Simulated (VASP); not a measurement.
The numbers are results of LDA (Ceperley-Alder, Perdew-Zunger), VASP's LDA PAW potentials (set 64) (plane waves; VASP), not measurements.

VASP ran on this input.

**KPOINTS**
```
Automatic mesh
0
G
 1 1 1
```

INCAR:
```
SYSTEM = CeO2
PREC = Accurate; ENCUT = 240; LREAL = .FALSE.
LASPH = .TRUE.
EDIFF = 1E-6; NELM = 100; ALGO = Normal
LMAXMIX = 6
ISMEAR = -1; SIGMA = 0.5
ISIF = 2
LWAVE = .FALSE.; LCHARG = .FALSE.
```

POSCAR:
```
CeO2
14.10060
  0.2741777655   0.0000000000   0.0000000000
 -0.2741777655   0.2741777655   0.0000000000
  0.0000000000   0.0000000000   1.0000000000
Ce O
2 4
Direct
 -0.0173320000   0.0017230000   0.6539940000
  0.0110420000   0.5159470000   0.4549020000
  0.4920120000   0.4871850000   0.3469690000
  0.5292640000  -0.0101540000   0.3479910000
  0.5149030000   0.0186840000   0.5483230000
  0.4701130000   0.4866150000   0.5508820000
```

POTCAR, in this order: Ce O (LDA.64 set). Program: vasp_std.

The resulting files:

OUTCAR:
```
 ion  position               nearest neighbor table
   1  0.983  0.002  0.654-   6 2.37   5 2.40   6 2.47   5 2.49
   2  0.011  0.516  0.455-   6 2.33   5 2.33   5 2.35   4 2.38   6 2.40   3 2.43   3 2.49   4 2.54
  LATTYP: Found a simple tetragonal cell.
 ALAT       =     3.8660710000
 C/A-ratio  =     3.6472687646
 Subroutine PRICEL returns:
 Original cell was already a primitive cell.
 Subroutine GETGRP returns: Found  1 space group operations
The static configuration has the point symmetry C_1 .
The dynamic configuration has the point symmetry C_1 .
 Subroutine INISYM returns: Found  1 space group operations
 Subroutine IBZKPT returns following result:
 Found      1 irreducible k-points:

 Following reciprocal coordinates:
            Coordinates               Weight
  0.000000  0.000000  0.000000      1.000000
   k-points           NKPTS =      1   k-points in BZ     NKDIM =      1   number of bands    NBANDS=     28
   number of dos      NEDOS =    301   number of ions     NIONS =      6
   total plane-waves  NPLWV =  40320
   dimension x,y,z NGX =    20 NGY =   28 NGZ =   72
   dimension x,y,z NGXF=    40 NGYF=   56 NGZF=  144
   ions per type =               2   4
   PREC   = accura    normal or accurate (medium, high low for compatibility)
   ISTART =      0    job   : 0-new  1-cont  2-samecut
   ICHARG =      2    charge: 1-file 2-atom 10-const
   ISPIN  =      1    spin polarized calculation?
   LNONCOLLINEAR =      F non collinear calculations
   LSORBIT =      F    spin-orbit coupling
   INIWAV =      1    electr: 0-lowe 1-rand  2-diag
   ENCUT  =  240.0 eV  17.64 Ry    4.20 a.u.   4.88  6.91 17.81*2*pi/ulx,y,z
   NELM   =    100;   NELMIN=  2; NELMDL= -5     # of ELM steps
   EDIFF  = 0.1E-05   stopping-criterion for ELM
   LREAL  =      F    real-space projection
   NLSPLINE    = F    spline interpolate recip. space projectors
   LMAXMIX     =    6 max onsite mixed and CHGCAR
   VOSKOWN=      0    Vosko Wilk Nusair interpolation
   EDIFFG = 0.1E-04   stopping-criterion for IOM
   NSW    =      0    number of steps for IOM
   NBLOCK =      1;   KBLOCK =      1    inner block; outer block
   IBRION =     -1    ionic relax: 0-MD 1-quasi-New 2-CG
   NFREE  =      0    steps in history (QN), initial steepest desc. (CG)
   ISIF   =      2    stress and relaxation
   ISYM   =      2    0-nonsym 1-usesym 2-fastsym
   TEIN   =    0.0    initial temperature
   TEBEG  =    0.0;   TEEND  =   0.0 temperature during run
   SMASS  =  -3.00    Nose mass-parameter (am)
   PSTRESS=    0.0 pullay stress
   NELECT =      48.0000    total number of electrons
   EFERMI =   0.00;   METHOD = LEGACY
   ISMEAR =    -1;   SIGMA  =   0.50  broadening in eV -4-tet -1-fermi 0-gaus
   IALGO  =     38    algorithm
   LDIAG  =      T    sub-space diagonalisation (order eigenvalues)
   IMIX   =      4    mixing-type and parameters
     AMIX     =   0.40;   BMIX     =  1.00
     AMIX_MAG =   1.60;   BMIX_MAG =  1.00
     AMIN     =   0.10
   GGA     = CA    functional components
   VOSKOWN =     0    Vosko Wilk Nusair interpolation
   LHFCALC =     F    Hartree Fock is set to
   LHFONE  =     F    Hartree Fock one center treatment
   AEXX    =    0.0000 exact exchange contribution
   IVDW    =     0    specifies the selected vdW correction
   LEPSILON=     F    determine dielectric tensor
   LRPA    =     F    only Hartree local field effects (RPA)
  energy-cutoff  :      240.00
  volume of cell :      210.75
      direct lattice vectors                 reciprocal lattice vectors
     3.866071000  0.000000000  0.000000000     0.258660537  0.258660537  0.000000000
    -3.866071000  3.866071000  0.000000000     0.000000000  0.258660537  0.000000000
     0.000000000  0.000000000 14.100600000     0.000000000  0.000000000  0.070918968
 k-point     1 :   0.0000 0.0000 0.0000  plane waves:    1767
 maximum number of plane-waves:      1767
```

**OSZICAR**
```
...
DAV:  12    -0.125130768946E+03    0.56272E+01   -0.10582E+01    96   0.251E+01    0.227E+02
DAV:  13    -0.112002808466E+03    0.13128E+02   -0.31885E+00    88   0.127E+01    0.207E+02
DAV:  14    -0.909778925391E+02    0.21025E+02   -0.70556E+00    80   0.208E+01    0.204E+02
DAV:  15    -0.792107931742E+02    0.11767E+02   -0.48060E+00    88   0.161E+01    0.200E+02
DAV:  16    -0.716926235671E+02    0.75182E+01   -0.31133E+00    96   0.104E+01    0.202E+02
DAV:  17    -0.698621844552E+02    0.18304E+01   -0.72503E-01    96   0.499E+00    0.201E+02
DAV:  18    -0.630504076383E+02    0.68118E+01   -0.26891E+00    88   0.111E+01    0.197E+02
DAV:  19    -0.615463481931E+02    0.15041E+01   -0.65483E-01   104   0.509E+00    0.192E+02
DAV:  20    -0.587228040545E+02    0.28235E+01   -0.90969E-01    84   0.691E+00    0.184E+02
DAV:  21    -0.539117612581E+02    0.48110E+01   -0.62584E+00    68   0.168E+01    0.158E+02
DAV:  22    -0.542594101342E+02   -0.34765E+00   -0.69227E-01    96   0.446E+00    0.150E+02
DAV:  23    -0.531213992989E+02    0.11380E+01   -0.72452E+00    72   0.141E+01    0.272E+02
DAV:  24    -0.609190620787E+02   -0.77977E+01   -0.66480E+01    96   0.225E+01    0.510E+02
DAV:  25    -0.615067038986E+02   -0.58764E+00   -0.69961E+00    80   0.856E+00    0.557E+02
DAV:  26    -0.591481148483E+02    0.23586E+01   -0.22488E+00   104   0.625E+00    0.534E+02
DAV:  27    -0.580728876985E+02    0.10752E+01   -0.12769E+00    80   0.339E+00    0.523E+02
DAV:  28    -0.575364295891E+02    0.53646E+00   -0.48402E-01    96   0.259E+00    0.525E+02
DAV:  29    -0.577760789552E+02   -0.23965E+00   -0.75427E-02    88   0.925E-01    0.534E+02
DAV:  30    -0.580729339099E+02   -0.29685E+00   -0.36085E-02    80   0.796E-01    0.540E+02
DAV:  31    -0.591953271783E+02   -0.11224E+01   -0.29988E-01    72   0.259E+00    0.566E+02
DAV:  32    -0.601982855060E+02   -0.10030E+01   -0.26073E-01    80   0.274E+00    0.591E+02
DAV:  33    -0.679757906301E+02   -0.77775E+01   -0.53468E+00    80   0.132E+01    0.615E+02
DAV:  34    -0.656346811527E+02    0.23411E+01   -0.53361E-01   104   0.461E+00    0.615E+02
DAV:  35    -0.648002420315E+02    0.83444E+00   -0.81645E-02    88   0.163E+00    0.619E+02
DAV:  36    -0.668978143807E+02   -0.20976E+01   -0.24697E-01    80   0.345E+00    0.617E+02
DAV:  37    -0.682154493557E+02   -0.13176E+01   -0.10684E-01    88   0.205E+00    0.606E+02
DAV:  38    -0.682402551287E+02   -0.24806E-01   -0.90115E-03    88   0.443E-01    0.605E+02
DAV:  39    -0.678909641309E+02    0.34929E+00   -0.63308E-03    96   0.435E-01    0.606E+02
DAV:  40    -0.687840030370E+02   -0.89304E+00   -0.37533E-02    88   0.149E+00    0.612E+02
DAV:  41    -0.587337314587E+02    0.10050E+02   -0.69568E+00    88   0.184E+01    0.621E+02
DAV:  42    -0.591047056311E+02   -0.37097E+00   -0.56639E-01   104   0.297E+00    0.616E+02
DAV:  43    -0.583318121545E+02    0.77289E+00   -0.29127E-01    88   0.223E+00    0.602E+02
DAV:  44    -0.664337399084E+02   -0.81019E+01   -0.86848E+00    80   0.145E+01    0.678E+02
DAV:  45    -0.663020933727E+02    0.13165E+00   -0.62285E-01    80   0.258E+00    0.643E+02
DAV:  46    -0.686488785704E+02   -0.23468E+01   -0.29524E-01   112   0.363E+00    0.637E+02
DAV:  47    -0.675030868237E+02    0.11458E+01   -0.77222E-02    88   0.225E+00    0.639E+02
DAV:  48    -0.678021826905E+02   -0.29910E+00   -0.71947E-03   104   0.586E-01    0.637E+02
DAV:  49    -0.685072500240E+02   -0.70507E+00   -0.53024E-02    88   0.163E+00    0.626E+02
DAV:  50    -0.604563533024E+02    0.80509E+01   -0.37453E+00    88   0.138E+01    0.598E+02
DAV:  51    -0.809808982922E+02   -0.20525E+02   -0.27721E+01    76   0.322E+01    0.318E+02
DAV:  52    -0.674130460813E+02    0.13568E+02   -0.86959E+00    88   0.200E+01    0.327E+02
DAV:  53    -0.667396743883E+02    0.67337E+00   -0.96745E-01   104   0.496E+00    0.303E+02
DAV:  54    -0.665834184695E+02    0.15626E+00   -0.74078E-02    80   0.111E+00    0.304E+02
DAV:  55    -0.669478738943E+02   -0.36446E+00   -0.10665E-01    80   0.177E+00    0.301E+02
DAV:  56    -0.553541199202E+02    0.11594E+02   -0.11674E+02    88   0.428E+01    0.377E+02
DAV:  57    -0.574410921176E+02   -0.20870E+01   -0.30450E+01    80   0.198E+01    0.145E+02
DAV:  58    -0.610227592785E+02   -0.35817E+01   -0.81875E+01    88   0.239E+01    0.275E+02
DAV:  59    -0.649707276610E+02   -0.39480E+01   -0.73163E+00    80   0.123E+01    0.295E+02
DAV:  60    -0.664347961862E+02   -0.14641E+01   -0.15102E+00   104   0.330E+00    0.272E+02
DAV:  61    -0.554538707155E+02    0.10981E+02   -0.87471E+01    80   0.540E+01    0.313E+02
DAV:  62    -0.541042219084E+02    0.13496E+01   -0.37906E+00    96   0.103E+01    0.305E+02
DAV:  63    -0.542362972079E+02   -0.13208E+00   -0.25474E+00    80   0.416E+00    0.289E+02
DAV:  64    -0.544172528101E+02   -0.18096E+00   -0.27530E+00    96   0.209E+00    0.300E+02
DAV:  65    -0.545440329368E+02   -0.12678E+00   -0.17137E+00    72   0.177E+00    0.305E+02
DAV:  66    -0.547703811728E+02   -0.22635E+00   -0.15473E+01    72   0.148E+01    0.354E+02
DAV:  67    -0.541509779412E+02    0.61940E+00   -0.46352E+00    96   0.104E+01    0.331E+02
DAV:  68    -0.544416324753E+02   -0.29065E+00   -0.53917E+00    88   0.845E+00    0.379E+02
DAV:  69    -0.550164917486E+02   -0.57486E+00   -0.15079E+00    80   0.661E+00    0.402E+02
DAV:  70    -0.552757330188E+02   -0.25924E+00   -0.53040E-01    96   0.337E+00    0.430E+02
DAV:  71    -0.663309602278E+02   -0.11055E+02   -0.83372E+01    88   0.188E+01    0.236E+02
DAV:  72    -0.595174926052E+02    0.68135E+01   -0.10156E+01    88   0.156E+01    0.209E+02
DAV:  73    -0.598595848392E+02   -0.34209E+00   -0.14371E+00    96   0.325E+00    0.197E+02
DAV:  74    -0.588324992549E+02    0.10271E+01   -0.19155E+00    96   0.223E+00    0.207E+02
DAV:  75    -0.571166042900E+02    0.17159E+01   -0.47175E+00    88   0.565E+00    0.241E+02
DAV:  76    -0.542280979685E+02    0.28885E+01   -0.20615E+00    80   0.746E+00    0.217E+02
DAV:  77    -0.534934001708E+02    0.73470E+00   -0.10719E+01    88   0.893E+00    0.187E+02
DAV:  78    -0.524009829457E+02    0.10924E+01   -0.90645E+00    96   0.115E+01    0.106E+02
DAV:  79    -0.539237773467E+02   -0.15228E+01   -0.10500E+01    88   0.662E+00    0.126E+02
DAV:  80    -0.534725469433E+02    0.45123E+00   -0.53201E+00    80   0.851E+00    0.904E+01
DAV:  81    -0.536805137522E+02   -0.20797E+00   -0.27527E+00    96   0.586E+00    0.869E+01
DAV:  82    -0.538439924315E+02   -0.16348E+00   -0.15908E+00    80   0.571E+00    0.935E+01
DAV:  83    -0.542048459125E+02   -0.36085E+00   -0.64545E-01    88   0.405E+00    0.109E+02
DAV:  84    -0.545118480031E+02   -0.30700E+00   -0.38959E-01    80   0.267E+00    0.109E+02
DAV:  85    -0.544531236001E+02    0.58724E-01   -0.65470E-02    96   0.128E+00    0.107E+02
DAV:  86    -0.547983727606E+02   -0.34525E+00   -0.47245E+00    80   0.924E+00    0.141E+02
DAV:  87    -0.546409064877E+02    0.15747E+00   -0.11717E+00    88   0.344E+00    0.125E+02
DAV:  88    -0.546805793816E+02   -0.39673E-01   -0.18091E-01    88   0.750E-01    0.127E+02
DAV:  89    -0.546719972613E+02    0.85821E-02   -0.33447E-02    96   0.416E-01    0.125E+02
DAV:  90    -0.555845592698E+02   -0.91256E+00   -0.12820E+00    72   0.524E+00    0.192E+02
DAV:  91    -0.598614230830E+02   -0.42769E+01   -0.15062E+01    96   0.173E+01    0.295E+02
DAV:  92    -0.594546141907E+02    0.40681E+00   -0.11573E+00    72   0.576E+00    0.266E+02
DAV:  93    -0.592966921981E+02    0.15792E+00   -0.23030E-01   112   0.212E+00    0.254E+02
DAV:  94    -0.589779744741E+02    0.31872E+00   -0.26543E-01    80   0.170E+00    0.259E+02
DAV:  95    -0.586042207641E+02    0.37375E+00   -0.10149E-01    80   0.149E+00    0.248E+02
DAV:  96    -0.553318281373E+02    0.32724E+01   -0.88649E+00    88   0.136E+01    0.107E+02
DAV:  97    -0.541450959979E+02    0.11867E+01   -0.23293E+00    96   0.629E+00    0.816E+01
DAV:  98    -0.543681790682E+02   -0.22308E+00   -0.40619E+00    80   0.957E+00    0.121E+02
DAV:  99    -0.538494200274E+02    0.51876E+00   -0.51466E+00   104   0.589E+00    0.910E+01
DAV: 100    -0.538397513278E+02    0.96687E-02   -0.22802E+00    96   0.333E+00
   1 F= -.53839751E+02 E0= -.51512189E+02  d E =-.465512E+01
```

### OUTCAR
```
------------------------ aborting loop EDIFF was not reached (unconverged)  ----------------------------
  FORCE on cell =-STRESS in cart. coord.  units (eV):
  Direction    XX          YY          ZZ          XY          YZ          ZX
  --------------------------------------------------------------------------------------
  Total       20.6242523     17.6397822      3.1766671     -1.9432623     -1.1701532     -0.9308879
  in kB      156.7875422    134.0993142     24.1493276    -14.7728661     -8.8956164     -7.0766990
  external PRESSURE =     105.0120613 kB  Pullay stress =       0.0000000 kB
  volume of cell :      210.75
      direct lattice vectors                 reciprocal lattice vectors
     3.866071000  0.000000000  0.000000000     0.258660537  0.258660537  0.000000000
    -3.866071000  3.866071000  0.000000000     0.000000000  0.258660537  0.000000000
     0.000000000  0.000000000 14.100600000     0.000000000  0.000000000  0.070918968
 POSITION                                       TOTAL-FORCE (eV/Angst)
 -----------------------------------------------------------------------------------
      3.79240      0.00666      9.22171         0.001466      0.244987     -7.717728
     -1.95200      1.99469      6.41439         0.104124     -0.460175      0.859018
      0.01866      1.88349      4.89247        -0.691090      0.235869      1.240953
     -1.78064      3.82681      4.90688         0.523876      0.053827      0.998392
      1.91842      0.07223      7.73168        -0.250260     -0.780760      2.404781
     -0.06380      1.88129      7.76777         0.311885      0.706251      2.214585
 -----------------------------------------------------------------------------------
    total drift:                               -0.103533     -0.198453      1.802808
  FREE ENERGIE OF THE ION-ELECTRON SYSTEM (eV)
  ---------------------------------------------------
  free  energy   TOTEN  =       -53.8397513278 eV

  energy  without entropy=      -49.1846274226  energy(sigma->0) =      -51.51218938
```
(Selected blocks of OUTCAR.)

File stdout:
```
...
 -----------------------------------------------------------------------------
|                                                                             |
|           W    W    AA    RRRRR   N    N  II  N    N   GGGG   !!!           |
|           W    W   A  A   R    R  NN   N  II  NN   N  G    G  !!!           |
|           W    W  A    A  R    R  N N  N  II  N N  N  G       !!!           |
|           W WW W  AAAAAA  RRRRR   N  N N  II  N  N N  G  GGG   !            |
|           WW  WW  A    A  R   R   N   NN  II  N   NN  G    G                |
|           W    W  A    A  R    R  N    N  II  N    N   GGGG   !!!           |
|                                                                             |
|     The electronic self-consistency was not achieved in the given           |
|     number of steps (NELM). The forces and other quantities evaluated       |
|     might not be reliable so examine the results carefully. If you find     |
|     spurious results, we suggest increasing NELM, if you were close to      |
|     convergence or switching to a different ALGO or adjusting the           |
|     density mixing parameters otherwise.                                    |
|                                                                             |
 -----------------------------------------------------------------------------

 -----------------------------------------------------------------------------
|                                                                             |
|           W    W    AA    RRRRR   N    N  II  N    N   GGGG   !!!           |
|           W    W   A  A   R    R  NN   N  II  NN   N  G    G  !!!           |
|           W    W  A    A  R    R  N N  N  II  N N  N  G       !!!           |
|           W WW W  AAAAAA  RRRRR   N  N N  II  N  N N  G  GGG   !            |
|           WW  WW  A    A  R   R   N   NN  II  N   NN  G    G                |
|           W    W  A    A  R    R  N    N  II  N    N   GGGG   !!!           |
|                                                                             |
|     Your highest band is occupied at some k-points! Unless you are          |
|     performing a calculation for an insulator or semiconductor, without     |
|     unoccupied bands, you have included TOO FEW BANDS!! Please increase     |
|     the parameter NBANDS in file INCAR to ensure that the highest band      |
|     is unoccupied at all k-points. It is always recommended to include      |
|     a few unoccupied bands to accelerate the convergence of                 |
|     molecular-dynamics runs (even for insulators or semiconductors),        |
|     since the presence of unoccupied bands improves wavefunction            |
|     prediction and helps to suppress 'band-crossings'.                      |
|                                                                             |
 -----------------------------------------------------------------------------

   1 F= -.53839751E+02 E0= -.51512189E+02  d E =-.465512E+01
```

The run did not converge; its last values are not results.

At this cut-off the stress carries a Pulay error, which pulls relaxed volumes low. The cell holds a wide vacuum, so values per volume refer to the whole cell.

The cell is a sheet with vacuum, built from a database entry that may be metastable or hypothetical. The run is not spin-polarised, so no magnetic state was tried. VASP warned that the highest band is occupied, so more bands are needed.
